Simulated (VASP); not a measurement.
Here is the system:

```xyz
12
Lattice="3.7802 0.0000 0.0000 0.0000 3.7802 0.0000 0.0000 0.0000 26.4611" Properties=species:S:1:pos:R:3 pbc="T T T"
Cu     1.8901     1.8901     8.5914
Cu     0.0000     1.8901    10.3724
Cu     1.8901     0.0000    10.3724
Cu     1.8901     1.8901    12.2687
Cu     0.0000     1.8901    14.1851
Cu     1.8901     0.0000    14.1851
Cu     1.8901     1.8901    16.0958
Cu     0.0000     1.8901    17.9245
Cu     1.8901     0.0000    17.9245
Au     0.0000     3.7802     8.4712
Au     0.0000     0.0000    12.2938
Au     0.0000     0.0000    16.0814
```

The numbers are results of PBE GGA, VASP's PBE PAW potentials (set 64) (plane waves; VASP), not measurements. Settings: PREC = Normal, 400 eV cut-off, 7×7×1 Γ-centred mesh, first-order Methfessel-Paxton smearing of 0.10 eV, potentials Cu Au.

Unless said otherwise, spin-orbit coupling is left out, though it shifts the bands of the heavy elements here.

Question: Predict the energy per atom (σ→0), band gap (on the k-mesh) with the smallest direct gap where there is one.

Answer: 
```
Item                                                         Value
------------------------  ----------------------------------------
band gap (on the k-mesh)  none (metal, semimetal or under 0.01 eV)
energy per atom (σ→0)                               -3.457 eV/atom
```

Total energies compare only between runs with the same potentials, cut-off and functional.

The cell is a thin slab with vacuum, built from Cu3Au (L1_2): (100) face.
